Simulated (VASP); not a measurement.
# MgTe in VASP: relaxation of the atoms with LDA

Aim: the relaxation of the atoms of MgTe with LDA.

Program: VASP 6.6.1. These are calculated values, not measurements. Logs are shortened: lines on timing, memory, paths and dates and some standing lists are left out, and cuts for length are marked.

### Step 1. The cell of the first run

The cell holds a slab with vacuum, 6 atoms: a = 4.540 Å, b = 4.540 Å, c = 26.314 Å, α = 90.00°, β = 90.00°, γ = 120.00°.

### Step 2. Relaxation of the atoms, LDA

Input file INCAR:

```
SYSTEM = MgTe
PREC = Accurate
ENCUT = 520
EDIFF = 1E-6
ISMEAR = -1
SIGMA = 0.03
LREAL = .FALSE.
LASPH = .TRUE.
NELM = 100
ALGO = Normal
ISIF = 2
LWAVE = .FALSE.
LCHARG = .FALSE.
LDIPOL = .TRUE.
IDIPOL = 3
DIPOL = 0.5 0.5 0.500
IBRION = 2
NSW = 100
EDIFFG = -0.01
KPAR = 4
```

Input file KPOINTS:

```
Automatic mesh
0
G
  12 12 1
  0 0 0
```

Input file POSCAR:

```
MgTe
1.0
    4.5400000000      0.0000000000      0.0000000000
   -2.2700000000      3.9317553300      0.0000000000
    0.0000000000      0.0000000000     26.3137500000
Te Mg
3 3
Direct
    0.6666666700      0.3333333300      0.3420265071
    0.3333333300      0.6666666700      0.4824473897
    0.6666666700      0.3333333300      0.6228682723
    0.3333333300      0.6666666700      0.3771317277
    0.6666666700      0.3333333300      0.5175526103
    0.3333333300      0.6666666700      0.6579734929
```

Potentials or basis: VASP PAW LDA potentials, release 64 (Te, Mg).

On the command line:

```
cat potpaw_LDA.64/Te/POTCAR potpaw_LDA.64/Mg/POTCAR > POTCAR
mpirun -np 4 vasp_std > vasp.out
```

OUTCAR:

```text
SYSTEM = MgTe
   PREC = Accurate
   ENCUT = 520
   EDIFF = 1E-6
   ISMEAR = -1
   LREAL = .FALSE.
   LASPH = .TRUE.
   NELM = 100
   ISIF = 2
   IBRION = 2
   NSW = 100
   EDIFFG = -0.01

 ion  position               nearest neighbor table
   1  0.667  0.333  0.342-   4 2.78   4 2.78   4 2.78
   2  0.333  0.667  0.482-   4 2.77   5 2.78   5 2.78   5 2.78
   3  0.667  0.333  0.623-   5 2.77   6 2.78   6 2.78   6 2.78
   4  0.333  0.667  0.377-   2 2.77   1 2.78   1 2.78   1 2.78
   5  0.667  0.333  0.518-   3 2.77   2 2.78   2 2.78   2 2.78
   6  0.333  0.667  0.658-   3 2.78   3 2.78   3 2.78

  LATTYP: Found a hexagonal cell.
 ALAT       =     4.5400000000
 C/A-ratio  =     5.7959801762

  Lattice vectors:

 A1 = (   4.5400000000,   0.0000000000,   0.0000000000)
 A2 = (  -2.2700000000,   3.9317553300,   0.0000000000)
 A3 = (   0.0000000000,   0.0000000000,  26.3137500000)

Analysis of symmetry for initial positions (statically):
=====================================================================
 Subroutine PRICEL returns:
 Original cell was already a primitive cell.

 Routine SETGRP: Setting up the symmetry group for a
 hexagonal supercell.

 Subroutine GETGRP returns: Found  6 space group operations
 (whereof  6 operations were pure point group operations)
 out of a pool of 24 trial point group operations.

The static configuration has the point symmetry C_3v.

Analysis of symmetry for dynamics (positions and initial velocities):
=====================================================================
 Subroutine PRICEL returns:
 Original cell was already a primitive cell.

 Routine SETGRP: Setting up the symmetry group for a
 hexagonal supercell.

 Subroutine GETGRP returns: Found  6 space group operations
 (whereof  6 operations were pure point group operations)
 out of a pool of 24 trial point group operations.

The dynamic configuration has the point symmetry C_3v.

 Subroutine INISYM returns: Found  6 space group operations
 (whereof  6 operations are pure point group operations),
 and found     1 'primitive' translations

----------------------------------------------------------------------------------------

                                     Primitive cell

  volume of cell :     469.7049

  direct lattice vectors                    reciprocal lattice vectors
     4.540000000  0.000000000  0.000000000     0.220264317  0.127169663  0.000000000
    -2.270000000  3.931755330  0.000000000     0.000000000  0.254339326  0.000000000
     0.000000000  0.000000000 26.313750000     0.000000000  0.000000000  0.038002945

  length of vectors
     4.540000000  4.539999997 26.313750000     0.254339326  0.254339326  0.038002945

  position of ions in fractional coordinates (direct lattice)
     0.666666670  0.333333330  0.342026507
     0.333333330  0.666666670  0.482447390
     0.666666670  0.333333330  0.622868272
     0.333333330  0.666666670  0.377131728
     0.666666670  0.333333330  0.517552610
     0.333333330  0.666666670  0.657973493

  ion indices of the primitive-cell ions
   primitive index   ion index
                 1           1
                 2           2
                 3           3
                 4           4
                 5           5
                 6           6

----------------------------------------------------------------------------------------

 KPOINTS: Automatic mesh

Automatic generation of k-mesh.
 Grid dimensions read from file:
 generate k-points for:   12   12    1

 Generating k-lattice:

  Cartesian coordinates                     Fractional coordinates (reciprocal lattice)
     0.018355360  0.010597472  0.000000000     0.083333333 -0.000000000  0.000000000
     0.000000000  0.021194944  0.000000000     0.000000000  0.083333333  0.000000000
     0.000000000  0.000000000  0.038002945     0.000000000  0.000000000  1.000000000

  Length of vectors
     0.021194944  0.021194944  0.038002945

  Shift w.r.t. Gamma in fractional coordinates (k-lattice)
     0.000000000  0.000000000  0.000000000

 Subroutine IBZKPT returns following result:
 ===========================================

 Found     19 irreducible k-points:

 Following reciprocal coordinates:
            Coordinates               Weight
  0.000000  0.000000  0.000000      1.000000
  0.083333 -0.000000  0.000000      6.000000
  0.166667  0.000000  0.000000      6.000000
  0.250000 -0.000000  0.000000      6.000000
  0.333333 -0.000000  0.000000      6.000000
  0.416667 -0.000000  0.000000      6.000000
[... 11 lines left out ...]
  0.333333  0.250000  0.000000     12.000000
  0.333333  0.333333  0.000000      2.000000
   k-points           NKPTS =     19   k-points in BZ     NKDIM =     19   number of bands    NBANDS=     16
   number of dos      NEDOS =    301   number of ions     NIONS =      6
   total plane-waves  NPLWV = 254016
   dimension x,y,z NGX =    36 NGY =   36 NGZ =  196
   dimension x,y,z NGXF=    72 NGYF=   72 NGZF=  392
   ions per type =               3   3
   NGX,Y,Z   is equivalent  to a cutoff of  13.18, 13.18, 12.38 a.u.
   NGXF,Y,Z  is equivalent  to a cutoff of  26.36, 26.36, 24.77 a.u.
 SYSTEM =  MgTe
   PREC   = accura    normal or accurate (medium, high low for compatibility)
   ISTART =      0    job   : 0-new  1-cont  2-samecut
   ICHARG =      2    charge: 1-file 2-atom 10-const
   ISPIN  =      1    spin polarized calculation?
   LNONCOLLINEAR =      F non collinear calculations
   LSORBIT =      F    spin-orbit coupling
   LASPH  =      T    aspherical Exc in radial PAW
   ENCUT  =  520.0 eV  38.22 Ry    6.18 a.u.   8.44  8.44 48.93*2*pi/ulx,y,z
   NELM   =    100;   NELMIN=  2; NELMDL= -5     # of ELM steps
   EDIFF  = 0.1E-05   stopping-criterion for ELM
   LREAL  =      F    real-space projection
   EDIFFG = -.1E-01   stopping-criterion for IOM
   NSW    =    100    number of steps for IOM
   IBRION =      2    ionic relax: 0-MD 1-quasi-New 2-CG
   NFREE  =      1    steps in history (QN), initial steepest desc. (CG)
   ISIF   =      2    stress and relaxation
   ISYM   =      2    0-nonsym 1-usesym 2-fastsym
   POTIM  = 0.5000    time-step for ionic-motion
   TEBEG  =    0.0;   TEEND  =   0.0 temperature during run
   PSTRESS=    0.0 pullay stress
   NELECT =      24.0000    total number of electrons
   NUPDOWN=      -1.0000    fix difference up-down
   EMIN   =  10.00;   EMAX   =-10.00  energy-range for DOS
   EFERMI =   0.00;   METHOD = LEGACY
   ISMEAR =    -1;   SIGMA  =   0.03  broadening in eV -4-tet -1-fermi 0-gaus
   EFERMI_NEDOS =   21; number of points for ismear=-14 and -15
   IALGO  =     38    algorithm
   IMIX   =      4    mixing-type and parameters
     AMIX     =   0.40;   BMIX     =  1.00
     AMIX_MAG =   1.60;   BMIX_MAG =  1.00
  volume/ion in A,a.u.               =      78.28       528.29
  Fermi-wavevector in a.u.,A,eV,Ry     =   0.607487  1.147984  5.021098  0.369040
  Thomas-Fermi vector in A             =   1.661967
   LORBIT       =      0    0 simple, 1 ext, 2 COOP (PROOUT), +10 PAW based schemes
   GGA     = CA    functional components
   LHFCALC =     F    Hartree Fock is set to
   AEXX    =    0.0000 exact exchange contribution
   IVDW    =     0    specifies the selected vdW correction
   LEPSILON=     F    determine dielectric tensor
   LRPA    =     F    only Hartree local field effects (RPA)
 conjugate gradient relaxation of ions
 non-spin polarized calculation
  energy-cutoff  :      520.00
  volume of cell :      469.70
 maximum number of plane-waves:     12775
 NGX is ok and might be reduce to    36
   NGX = 17   NGY = 17   NGZ = 97

--------------------------------------- Ionic step        1  -------------------------------------------

 number of electron      24.0000003 magnetization

 Free energy of the ion-electron system (eV)
  ---------------------------------------------------
  ext. energy  EPLUGINS =         0.00000000
  ---------------------------------------------------
  free energy    TOTEN  =       -19.87816657 eV

  energy without entropy =      -19.86665569  energy(sigma->0) =      -19.87241113

------------------------ aborting loop because EDIFF is reached ----------------------------------------

  FORCE on cell =-STRESS in cart. coord.  units (eV):
  Direction    XX          YY          ZZ          XY          YZ          ZX
  --------------------------------------------------------------------------------------
  -------------------------------------------------------------------------------------
  Total       -2.3068208     -2.3068207      0.1322821      0.0000000      0.0000000     -0.0000000
  in kB       -7.8686341     -7.8686341      0.4512181      0.0000000      0.0000000     -0.0000000
  external PRESSURE =      -5.0953500 kB  Pullay stress =       0.0000000 kB
[... 101 lines left out ...]
  FREE ENERGIE OF THE ION-ELECTRON SYSTEM (eV)
  ---------------------------------------------------
  free  energy   TOTEN  =       -20.1565439624 eV

  energy  without entropy=      -20.1523355960  energy(sigma->0) =      -20.15443978

 vacuum level on the upper side and lower side of the slab       (xc-potential included)        -0.075        -0.034

 dipolmoment           0.000000      0.000000     -0.012633 electrons x Angstroem

[... ionic steps 4 to 26 ...]

--------------------------------------- Ionic step       27  -------------------------------------------

 number of electron      24.0000002 magnetization

------------------------ aborting loop because EDIFF is reached ----------------------------------------

  FORCE on cell =-STRESS in cart. coord.  units (eV):
  Direction    XX          YY          ZZ          XY          YZ          ZX
  --------------------------------------------------------------------------------------
  -------------------------------------------------------------------------------------
  Total        1.7737562      1.7737562      0.0145637     -0.0000000      0.0000000     -0.0000000
  in kB        6.0503350      6.0503350      0.0496771     -0.0000000      0.0000000     -0.0000000
  external PRESSURE =       4.0501157 kB  Pullay stress =       0.0000000 kB
[... 65 lines left out ...]
  energy  without entropy=      -21.0010855551  energy(sigma->0) =      -21.00108556

--------------------------------------- Ionic step       29  -------------------------------------------

 number of electron      24.0000001 magnetization

 dipolmoment           0.000000      0.000000      0.133897 electrons x Angstroem

 Free energy of the ion-electron system (eV)
  ---------------------------------------------------
  ext. energy  EPLUGINS =         0.00000000
  ---------------------------------------------------
  free energy    TOTEN  =       -21.00125211 eV

  energy without entropy =      -21.00125211  energy(sigma->0) =      -21.00125211

 E-fermi :  -1.5059     XC(G=0):  -3.7579

 val. band max:       -2.1765708701   @ k =   0.3333   0.3333   0.0000
 cond. band min:      -0.5613887001   @ k =   0.0000   0.0000   0.0000
 fundamental gap:      1.6151821701
 Fermi energy:        -1.5059323896

 k-point     1 :       0.0000    0.0000    0.0000
  band No.  band energies     occupation
      1     -13.7524      2.00000
      2     -13.1998      2.00000
      3     -11.9078      2.00000
      4      -6.3280      2.00000
      5      -4.2744      2.00000
      6      -3.9933      2.00000
[... 8 lines left out ...]
     15       0.8227      0.00000
     16       1.7642      0.00000
[... 327 lines left out ...]
      2     -12.8841      2.00000
      3     -11.3924      2.00000
      4      -6.3765      2.00000
      5      -6.3521      2.00000
      6      -5.9051      2.00000
[... 8 lines left out ...]
     15       1.5805      0.00000
     16       2.6711      0.00000

------------------------ aborting loop because EDIFF is reached ----------------------------------------

 vacuum level on the upper side and lower side of the slab       (xc-potential included)         0.511        -0.797

  FORCE on cell =-STRESS in cart. coord.  units (eV):
  Direction    XX          YY          ZZ          XY          YZ          ZX
  --------------------------------------------------------------------------------------
  -------------------------------------------------------------------------------------
  Total        1.7331993      1.7331993     -0.0221601     -0.0000000      0.0000000      0.0000000
  in kB        5.9119944      5.9119944     -0.0755887     -0.0000000      0.0000000      0.0000000
  external PRESSURE =       3.9161334 kB  Pullay stress =       0.0000000 kB

 VOLUME and BASIS-vectors are now :
 -----------------------------------------------------------------------------
  energy-cutoff  :      520.00
  volume of cell :      469.70
      direct lattice vectors                 reciprocal lattice vectors
     4.540000000  0.000000000  0.000000000     0.220264317  0.127169663  0.000000000
    -2.270000000  3.931755330  0.000000000     0.000000000  0.254339326  0.000000000
     0.000000000  0.000000000 26.313750000     0.000000000  0.000000000  0.038002945
[... 12 lines left out ...]
  FREE ENERGIE OF THE ION-ELECTRON SYSTEM (eV)
  ---------------------------------------------------
  free  energy   TOTEN  =       -21.0012521094 eV

  energy  without entropy=      -21.0012521094  energy(sigma->0) =      -21.00125211

 reached required accuracy - stopping structural energy minimisation

 vacuum level on the upper side and lower side of the slab         3.924         2.589
```

It took 17 min on 4 MPI ranks of AMD EPYC 7R43 (Zen 3), shared host; peak memory 0.53 GiB.

What came out:

```yaml
Free_energy: -21.0013 eV
Energy_gained_by_relaxing: 187.2 meV/atom
Ionic_steps: 29
Largest_force_after_relaxing: 0.010 eV/Å
Band_gap_on_the_k_mesh: 1.62 eV (least direct gap 1.80 eV)
```

Forces in eV/Å, atoms in the order of the input:
```
Te   0.000  0.000  0.003
Te   0.000  0.000 -0.010
Te   0.000  0.000  0.005
Mg   0.000  0.000  0.004
Mg   0.000  0.000  0.003
Mg   0.000  0.000 -0.005
```

The path:
| step | energy change (eV) | largest force (eV/Å) | pressure (GPa) |
| --- | --- | --- | --- |
| 1 | 0.0000 | 0.8345 | -0.51 |
| 2 | -0.1145 | 0.5819 | -0.46 |
| 3 | -0.2784 | 0.4144 | -0.23 |
| 4 | -0.3819 | 0.3198 | 0.27 |
| 5 | -0.3872 | 0.3076 | 0.35 |
| 6 | -0.3911 | 0.3241 | 0.44 |
| 7 | -0.4253 | 0.3282 | 0.45 |
| 8 | -0.5377 | 0.3490 | 0.45 |
| 9 | -0.7904 | 0.3534 | 0.37 |
| 10 | -0.7386 | 1.3990 | 0.47 |
| 11 | -0.9163 | 0.4244 | 0.31 |
| 12 | -0.9226 | 0.6728 | 0.33 |
| 13 | -0.9613 | 0.4453 | 0.29 |
| 14 | -0.9641 | 0.4448 | 0.30 |
| 15 | -0.9892 | 0.4230 | 0.33 |
| 16 | -1.0055 | 0.6109 | 0.40 |
| 17 | -1.0410 | 0.5132 | 0.45 |
| 18 | -1.0883 | 0.3217 | 0.61 |
| 19 | -1.1052 | 0.2049 | 0.60 |
| 20 | -1.1139 | 0.1713 | 0.58 |
| 21 | -1.1180 | 0.0786 | 0.54 |
| 22 | -1.1192 | 0.0505 | 0.50 |
| 23 | -1.1202 | 0.0480 | 0.50 |
| 24 | -1.1213 | 0.0517 | 0.49 |
| 25 | -1.1221 | 0.0363 | 0.46 |
| 26 | -1.1223 | 0.0492 | 0.43 |
| 27 | -1.1229 | 0.0195 | 0.41 |
| 28 | -1.1229 | 0.0317 | 0.39 |
| 29 | -1.1231 | 0.0097 | 0.39 |

Final structure:
```
CELL_PARAMETERS angstrom
4.54000 0.00000 0.00000
-2.27000 3.93176 0.00000
0.00000 0.00000 26.31375
ATOMIC_POSITIONS crystal
Te 0.66667 0.33333 0.36621
Te 0.33333 0.66667 0.50449
Te 0.66667 0.33333 0.63610
Mg 0.33333 0.66667 0.39568
Mg 0.66667 0.33333 0.47644
Mg 0.33333 0.66667 0.62108
```

Caveat: spin-orbit coupling is left out, which moves the levels of the heavy elements.
